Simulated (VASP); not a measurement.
# AgCl (I4/mmm) in VASP: further runs

One crystal, AgCl, is run at these levels: LDA; tasks: single point.

All numbers are computed with VASP 6.6.1; they aren't measurements. Logs are shortened: lines on timing, memory, paths and dates and some standing lists are left out, and cuts for length are marked.

### 1 The structure

Symmetry: I4/mmm, No. 139, tetragonal system. Conventional cell: a = 3.833 Å, b = 3.833 Å, c = 5.282 Å, α = 90.00°, β = 90.00°, γ = 90.00°. Cl (site symmetry 4/mmm) has 6 Ag at 2.64 to 2.71 Å as nearest neighbours. Around Ag (site symmetry 4/mmm) lie 6 Cl at 2.64 to 2.71 Å.

The cell was built by a generator and needn't be a form met in nature.

### 2 Single point, LDA

Input file INCAR:

```
PREC     = Accurate       # precision mode
ENCUT    = 520            # plane-wave cutoff, eV
EDIFF    = 1E-6           # SCF threshold, eV
ISMEAR   = 0              # smearing method
SIGMA    = 0.01           # smearing width, eV
LREAL    = False          # projectors in reciprocal space
LASPH    = True           # aspherical terms in the spheres
NELM     = 60             # most SCF steps
ALGO     = Normal         # electronic algorithm
ISIF     = 2              # what is computed and relaxed
LWAVE    = False          # write WAVECAR
LCHARG   = True           # write CHGCAR
GGA      = CA             # functional
LELF     = True           # ELF
LVHAR    = True         
NBANDS   = 26             # bands
```

Input file KPOINTS:

```
regular mesh
0
Gamma
  6 6 4
```

Input file POSCAR:

```
AgCl
1.0
    3.8330000000      0.0000000000      0.0000000000
    0.0000000000      3.8330000000      0.0000000000
    0.0000000000      0.0000000000      5.2819642283
Cl Ag
2 2
Direct
    0.0000000000      0.0000000000      0.0000000000
    0.5000000000      0.5000000000      0.5000000000
    0.5000000000      0.5000000000      0.0000000000
    0.0000000000      0.0000000000      0.5000000000
```

Potentials or basis: VASP PAW LDA potentials, release 64 (Cl, Ag).

Command:

```sh
$ cat potpaw_LDA.64/Cl/POTCAR potpaw_LDA.64/Ag/POTCAR > POTCAR
$ mpirun -np 1 vasp_std > vasp.out
```

OUTCAR:

```text
PREC = Accurate
   ENCUT = 520
   EDIFF = 1E-6
   ISMEAR = 0
   LREAL = False
   LASPH = True
   NELM = 60
   ISIF = 2
   GGA = CA

 ion  position               nearest neighbor table
   1  0.000  0.000  0.000-   4 2.64   4 2.64   3 2.71   3 2.71   3 2.71   3 2.71
   2  0.500  0.500  0.500-   3 2.64   3 2.64   4 2.71   4 2.71   4 2.71   4 2.71
   3  0.500  0.500  0.000-   2 2.64   2 2.64   1 2.71   1 2.71   1 2.71   1 2.71
   4  0.000  0.000  0.500-   1 2.64   1 2.64   2 2.71   2 2.71   2 2.71   2 2.71

  LATTYP: Found a simple tetragonal cell.
 ALAT       =     3.8330000000
 C/A-ratio  =     1.3780235399

  Lattice vectors:

 A1 = (   3.8330000000,   0.0000000000,   0.0000000000)
 A2 = (   0.0000000000,   3.8330000000,   0.0000000000)
 A3 = (   0.0000000000,   0.0000000000,   5.2819642283)

Analysis of symmetry for initial positions (statically):
=====================================================================
 Subroutine PRICEL returns following result:

  LATTYP: Found a body centered tetragonal cell.
 ALAT       =     3.8330000000
 C/A-ratio  =     1.3780235399

  Lattice vectors:

 A1 = (  -1.9165000000,  -1.9165000000,  -2.6409821141)
 A2 = (   1.9165000000,   1.9165000000,  -2.6409821142)
 A3 = (   1.9165000000,  -1.9165000000,   2.6409821141)

   2 primitive cells build up your supercell.

 Routine SETGRP: Setting up the symmetry group for a
 simple tetragonal supercell.

 Subroutine GETGRP returns: Found 16 space group operations
 (whereof 16 operations were pure point group operations)
 out of a pool of 16 trial point group operations.

The static configuration has the point symmetry D_4h.

Analysis of symmetry for dynamics (positions and initial velocities):
=====================================================================
 Subroutine PRICEL returns following result:

  LATTYP: Found a body centered tetragonal cell.
 ALAT       =     3.8330000000
 C/A-ratio  =     1.3780235399

  Lattice vectors:

 A1 = (  -1.9165000000,  -1.9165000000,  -2.6409821141)
 A2 = (   1.9165000000,   1.9165000000,  -2.6409821142)
 A3 = (   1.9165000000,  -1.9165000000,   2.6409821141)

   2 primitive cells build up your supercell.

 Routine SETGRP: Setting up the symmetry group for a
 simple tetragonal supercell.

 Subroutine GETGRP returns: Found 16 space group operations
 (whereof 16 operations were pure point group operations)
 out of a pool of 16 trial point group operations.

The dynamic configuration has the point symmetry D_4h.

 Subroutine INISYM returns: Found 16 space group operations
 (whereof 16 operations are pure point group operations),
 and found     2 'primitive' translations

----------------------------------------------------------------------------------------

                                     Primitive cell

  volume of cell :      38.8010

  direct lattice vectors                    reciprocal lattice vectors
    -1.916500000 -1.916500000 -2.640982114    -0.000000000 -0.260892252 -0.189323509
     1.916500000  1.916500000 -2.640982114     0.260892252 -0.000000000 -0.189323509
     1.916500000 -1.916500000  2.640982114     0.260892252 -0.260892252  0.000000000

  length of vectors
     3.784274174  3.784274174  3.784274174     0.322347883  0.322347883  0.368957360

  position of ions in fractional coordinates (direct lattice)
     0.000000000  0.000000000  0.000000000
     0.500000000  0.500000000  0.000000000

  ion indices of the primitive-cell ions
   primitive index   ion index
                 1           1
                 2           4

----------------------------------------------------------------------------------------

 KPOINTS: regular mesh

Automatic generation of k-mesh.
 Grid dimensions read from file:
 generate k-points for:    6    6    4

 Generating k-lattice:

  Cartesian coordinates                     Fractional coordinates (reciprocal lattice)
     0.043482042  0.000000000  0.000000000     0.166666667  0.000000000  0.000000000
     0.000000000  0.043482042  0.000000000     0.000000000  0.166666667  0.000000000
     0.000000000  0.000000000  0.047330877     0.000000000  0.000000000  0.250000000

  Length of vectors
     0.043482042  0.043482042  0.047330877

  Shift w.r.t. Gamma in fractional coordinates (k-lattice)
     0.000000000  0.000000000  0.000000000

 Subroutine IBZKPT returns following result:
 ===========================================

 Found     30 irreducible k-points:

 Following reciprocal coordinates:
            Coordinates               Weight
  0.000000  0.000000  0.000000      1.000000
  0.166667  0.000000  0.000000      4.000000
  0.333333  0.000000  0.000000      4.000000
  0.500000  0.000000  0.000000      2.000000
  0.166667  0.166667  0.000000      4.000000
  0.333333  0.166667  0.000000      8.000000
[... 16 lines left out ...]
  0.333333  0.000000  0.500000      4.000000
  0.500000  0.000000  0.500000      2.000000
 [... further k-points ...]
   k-points           NKPTS =     30   k-points in BZ     NKDIM =     30   number of bands    NBANDS=     26
   number of dos      NEDOS =    301   number of ions     NIONS =      4
   total plane-waves  NPLWV =  36000
   dimension x,y,z NGX =    30 NGY =   30 NGZ =   40
   dimension x,y,z NGXF=    60 NGYF=   60 NGZF=   80
   ions per type =               2   2
   NGX,Y,Z   is equivalent  to a cutoff of  13.01, 13.01, 12.59 a.u.
   NGXF,Y,Z  is equivalent  to a cutoff of  26.02, 26.02, 25.18 a.u.
 SYSTEM =  unknown system
   PREC   = accura    normal or accurate (medium, high low for compatibility)
   ISTART =      0    job   : 0-new  1-cont  2-samecut
   ICHARG =      2    charge: 1-file 2-atom 10-const
   ISPIN  =      1    spin polarized calculation?
   LNONCOLLINEAR =      F non collinear calculations
   LSORBIT =      F    spin-orbit coupling
   LASPH  =      T    aspherical Exc in radial PAW
   ENCUT  =  520.0 eV  38.22 Ry    6.18 a.u.   7.13  7.13  9.82*2*pi/ulx,y,z
   NELM   =     60;   NELMIN=  2; NELMDL= -5     # of ELM steps
   EDIFF  = 0.1E-05   stopping-criterion for ELM
   LREAL  =      F    real-space projection
   EDIFFG = 0.1E-04   stopping-criterion for IOM
   NSW    =      0    number of steps for IOM
   IBRION =     -1    ionic relax: 0-MD 1-quasi-New 2-CG
   NFREE  =      0    steps in history (QN), initial steepest desc. (CG)
   ISIF   =      2    stress and relaxation
   ISYM   =      2    0-nonsym 1-usesym 2-fastsym
   POTIM  = 0.5000    time-step for ionic-motion
   TEBEG  =    0.0;   TEEND  =   0.0 temperature during run
   PSTRESS=    0.0 pullay stress
   NELECT =      36.0000    total number of electrons
   NUPDOWN=      -1.0000    fix difference up-down
   EMIN   =  10.00;   EMAX   =-10.00  energy-range for DOS
   EFERMI =   0.00;   METHOD = LEGACY
   ISMEAR =     0;   SIGMA  =   0.01  broadening in eV -4-tet -1-fermi 0-gaus
   EFERMI_NEDOS =   21; number of points for ismear=-14 and -15
   IALGO  =     38    algorithm
   IMIX   =      4    mixing-type and parameters
     AMIX     =   0.40;   BMIX     =  1.00
     AMIX_MAG =   1.60;   BMIX_MAG =  1.00
  volume/ion in A,a.u.               =      19.40       130.92
  Fermi-wavevector in a.u.,A,eV,Ry     =   1.267315  2.394878 21.852150  1.606088
  Thomas-Fermi vector in A             =   2.400470
   LORBIT       =      0    0 simple, 1 ext, 2 COOP (PROOUT), +10 PAW based schemes
   GGA     = CA    functional components
   LHFCALC =     F    Hartree Fock is set to
   AEXX    =    0.0000 exact exchange contribution
   IVDW    =     0    specifies the selected vdW correction
   LEPSILON=     F    determine dielectric tensor
   LRPA    =     F    only Hartree local field effects (RPA)
 non-spin polarized calculation
 Gauss-broadening in eV      SIGMA  =   0.01
  energy-cutoff  :      520.00
  volume of cell :       77.60
 maximum number of plane-waves:      2104
 NGX is ok and might be reduce to    30
   NGX = 15   NGY = 15   NGZ = 19

 number of electron      35.9999999 magnetization

 Free energy of the ion-electron system (eV)
  ---------------------------------------------------
  ext. energy  EPLUGINS =         0.00000000
  ---------------------------------------------------
  free energy    TOTEN  =       -13.57993880 eV

  energy without entropy =      -13.57993880  energy(sigma->0) =      -13.57993880

 E-fermi :   5.0254     XC(G=0): -10.9214

 val. band max:        4.9466575601   @ k =   0.5000   0.0000   0.5000
 cond. band min:       5.5149307677   @ k =   0.0000   0.0000   0.0000
 fundamental gap:      0.5682732076
 Fermi energy:         5.0254357032

 k-point     1 :       0.0000    0.0000    0.0000
  band No.  band energies     occupation
      1     -10.8713      2.00000
      2     -10.2355      2.00000
      3      -0.2739      2.00000
      4       1.2285      2.00000
      5       1.2285      2.00000
      6       1.4933      2.00000
[... 18 lines left out ...]
     25      15.6126      0.00000
     26      16.4623      0.00000

 k-point     2 :       0.1667    0.0000    0.0000
  band No.  band energies     occupation
      1     -10.7803      2.00000
      2     -10.2195      2.00000
      3      -0.1974      2.00000
      4       0.4048      2.00000
      5       0.7337      2.00000
      6       0.9657      2.00000
[... 18 lines left out ...]
     25      15.4193      0.00000
     26      15.6533      0.00000

 k-point     3 :       0.3333    0.0000    0.0000
  band No.  band energies     occupation
      1     -10.5574      2.00000
      2     -10.2209      2.00000
      3      -0.4463      2.00000
      4      -0.1369      2.00000
      5       0.0306      2.00000
      6       0.2573      2.00000
[... 18 lines left out ...]
     25      13.6733      0.00000
     26      13.8028      0.00000

 k-point     4 :       0.5000    0.0000    0.0000
  band No.  band energies     occupation
      1     -10.3317      2.00000
      2     -10.3317      2.00000
      3      -0.6746      2.00000
      4      -0.6746      2.00000
      5       0.1398      2.00000
      6       0.1398      2.00000
[... 18 lines left out ...]
     25      12.9855      0.00000
     26      12.9855      0.00000
[... 496 lines left out ...]
      1     -10.4501      2.00000
      2     -10.4501      2.00000
      3      -0.6162      2.00000
      4      -0.6162      2.00000
      5       0.5541      2.00000
      6       0.5541      2.00000
[... 18 lines left out ...]
     25      13.9757      0.00000
     26      13.9757      0.00000

 k-point    23 :       0.3333    0.0000    0.5000
  band No.  band energies     occupation
      1     -10.3269      2.00000
      2     -10.3269      2.00000
      3      -1.0369      2.00000
      4      -1.0369      2.00000
      5       0.0359      2.00000
      6       0.0359      2.00000
[... 18 lines left out ...]
     25      12.7033      0.00000
     26      12.7033      0.00000

 k-point    24 :       0.5000    0.0000    0.5000
  band No.  band energies     occupation
      1     -10.2624      2.00000
      2     -10.2624      2.00000
      3      -1.3182      2.00000
      4      -1.3182      2.00000
      5      -0.0594      2.00000
      6      -0.0594      2.00000
[... 18 lines left out ...]
     25      12.2741      0.00000
     26      12.2741      0.00000

 [... further k-points ...]
[... 5 lines left out ...]
  --------------------------------------------------------------------------------------
  -------------------------------------------------------------------------------------
  Total       -0.4696767     -0.4696767      0.0091338      0.0000000      0.0000000     -0.0000000
  in kB       -9.6969806     -9.6969806      0.1885778      0.0000000      0.0000000     -0.0000000
  external PRESSURE =      -6.4017945 kB  Pullay stress =       0.0000000 kB

 VOLUME and BASIS-vectors are now :
 -----------------------------------------------------------------------------
  energy-cutoff  :      520.00
  volume of cell :       77.60
      direct lattice vectors                 reciprocal lattice vectors
     3.833000000  0.000000000  0.000000000     0.260892252  0.000000000  0.000000000
     0.000000000  3.833000000  0.000000000     0.000000000  0.260892252  0.000000000
     0.000000000  0.000000000  5.281964228     0.000000000  0.000000000  0.189323509

 POSITION                                       TOTAL-FORCE (eV/Angst)
 -----------------------------------------------------------------------------------
      0.00000      0.00000      0.00000        -0.000000      0.000000      0.000000
      1.91650      1.91650      2.64098        -0.000000      0.000000      0.000000
      1.91650      1.91650      0.00000         0.000000     -0.000000      0.000000
      0.00000      0.00000      2.64098        -0.000000      0.000000      0.000000
 -----------------------------------------------------------------------------------
    total drift:                                0.000000      0.000000     -0.000000

  FREE ENERGIE OF THE ION-ELECTRON SYSTEM (eV)
  ---------------------------------------------------
  free  energy   TOTEN  =       -13.5799388023 eV

  energy  without entropy=      -13.5799388023  energy(sigma->0) =      -13.57993880
```

Run time: 18 s. Hardware: 1 thread of Intel Xeon 6975P-C (Granite Rapids), shared host; peak memory 0.18 GiB.

Results:

| Item | Value |
| --- | --- |
| Free energy | -13.5799 eV |
| Pressure | -0.6 GPa |
| Band gap on the k mesh | 0.57 eV |

Stress tensor (GPa, compression positive):
```
-0.97  0.00  0.00
 0.00 -0.97  0.00
 0.00  0.00  0.02
```

Levels at points of the mesh, in eV from the valence-band top:
```csv
k point,band 14,band 15,band 16,band 17,band 18,band 19,band 20,band 21,band 22,band 23
"(0.00, 0.00, 0.00)",-2.76,-2.72,-2.42,-2.42,-2.24,0.57,1.84,7.52,8.78,10.61
"(0.50, 0.00, 0.00)",-2.16,-2.06,-2.06,-0.29,-0.29,4.84,4.84,5.54,5.54,7.60
"(0.50, 0.50, 0.00)",-2.42,-2.40,-2.40,-2.25,-2.25,1.89,1.89,7.70,7.70,8.54
"(0.00, 0.00, 0.50)",-2.10,-2.10,-2.10,-1.68,-1.68,3.54,3.54,7.21,7.21,8.30
"(0.50, 0.00, 0.50)",-2.19,-0.18,-0.18,0.00,0.00,3.61,3.61,6.81,6.81,7.03
"(0.50, 0.50, 0.50)",-2.39,-2.39,-2.39,-1.54,-1.54,4.27,4.27,7.53,7.53,7.53
```

### 3 Single point, LDA

This run uses another cell than the first one, of 21.09 Å³/atom, 1.087 times its volume.

Input file INCAR:

```
PREC     = Accurate       # precision mode
ENCUT    = 520            # plane-wave cutoff, eV
EDIFF    = 1E-6           # SCF threshold, eV
ISMEAR   = 0              # smearing method
SIGMA    = 0.01           # smearing width, eV
LREAL    = F              # projectors in reciprocal space
LASPH    = T              # aspherical terms in the spheres
NELM     = 60             # most SCF steps
ALGO     = Normal         # electronic algorithm
ISIF     = 2              # what is computed and relaxed
LWAVE    = F              # write WAVECAR
LCHARG   = F              # write CHGCAR
GGA      = CA             # functional
NBANDS   = 26             # bands
```

Input file KPOINTS:

```
Automatic mesh
0
Gamma
  6 6 4
```

POSCAR: that of step 2 with these lines changed.

```diff
@@ -4,3 +4,3 @@
     0.0000000000      3.8330000000      0.0000000000
-    0.0000000000      0.0000000000      5.2819642283
+    0.0000000000      0.0000000000      5.7425235908
 Cl Ag
```

Potentials or basis: VASP PAW LDA potentials, release 64 (Cl, Ag).

Command:

```sh
$ cat potpaw_LDA.64/Cl/POTCAR potpaw_LDA.64/Ag/POTCAR > POTCAR
$ mpirun -np 1 vasp_std > vasp.out
```

Run time: 20 s. Hardware: 1 thread of Intel Xeon 6975P-C (Granite Rapids), shared host; peak memory 0.19 GiB.

It converged, with:

```yaml
Free_energy: -13.4488 eV
Pressure: -4.8 GPa
Band_gap_on_the_k_mesh: 0.48 eV
```

Stress tensor (GPa, compression positive):
```
-4.62  0.00  0.00
 0.00 -4.62  0.00
 0.00  0.00 -5.24
```

Levels at points of the mesh, in eV from the valence-band top:
| k point | band 16 | band 17 | band 18 | band 19 | band 20 | band 21 |
| --- | --- | --- | --- | --- | --- | --- |
| (0.00, 0.00, 0.00) | -2.25 | -2.25 | -2.17 | 0.48 | 1.98 | 7.85 |
| (0.50, 0.00, 0.00) | -1.81 | -0.05 | -0.05 | 4.76 | 4.76 | 5.73 |
| (0.50, 0.50, 0.00) | -2.23 | -2.15 | -2.15 | 1.91 | 1.91 | 7.54 |
| (0.00, 0.00, 0.50) | -2.14 | -1.69 | -1.69 | 2.74 | 2.74 | 6.71 |
| (0.50, 0.00, 0.50) | -0.38 | 0.00 | 0.00 | 3.74 | 3.74 | 6.25 |
| (0.50, 0.50, 0.50) | -2.21 | -1.57 | -1.57 | 3.46 | 3.46 | 7.33 |
